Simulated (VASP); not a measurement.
Input:

```xyz
2
Lattice="0.0000 2.9679 2.9679 2.9679 0.0000 2.9679 2.9679 2.9679 0.0000" Properties=species:S:1:pos:R:3 pbc="T T T"
Hg     0.0000     0.0000     0.0000
S      1.4840     1.4840     1.4840
```

These are r2SCAN meta-GGA, VASP's PBE PAW potentials (set 64) (plane waves; VASP) values and carry that method's errors. Settings: 400 eV cut-off, 12×12×12 Γ-centred mesh, tetrahedra with Blöchl corrections, potentials Hg S.

**Question.** Give the energies of bands 2 to 11 at the high-symmetry points, in eV from the Fermi level.

**Answer.** 
| band | Γ | X | U | L | W |
|---|---|---|---|---|---|
| 2 | -7.11 | -6.91 | -6.83 | -6.90 | -6.76 |
| 3 | -7.11 | -6.50 | -6.61 | -6.90 | -6.63 |
| 4 | -7.11 | -6.50 | -6.41 | -6.16 | -6.32 |
| 5 | -6.22 | -6.08 | -6.15 | -6.16 | -6.29 |
| 6 | -6.22 | -5.82 | -5.62 | -5.85 | -5.51 |
| 7 | -0.23 | -4.78 | -5.00 | -5.35 | -5.04 |
| 8 | 0.00 | -2.23 | -2.76 | -0.93 | -2.67 |
| 9 | 0.00 | -2.23 | -1.81 | -0.93 | -2.26 |
| 10 | 0.00 | 3.42 | 3.56 | 1.86 | 4.03 |
| 11 | 6.52 | 3.78 | 5.05 | 7.21 | 5.63 |

It has no gap at this level: it comes out as a metal or semimetal.

The compound is HgS in the zinc blende structure, metacinnabar; cinnabar is the stable form. It was relaxed first.
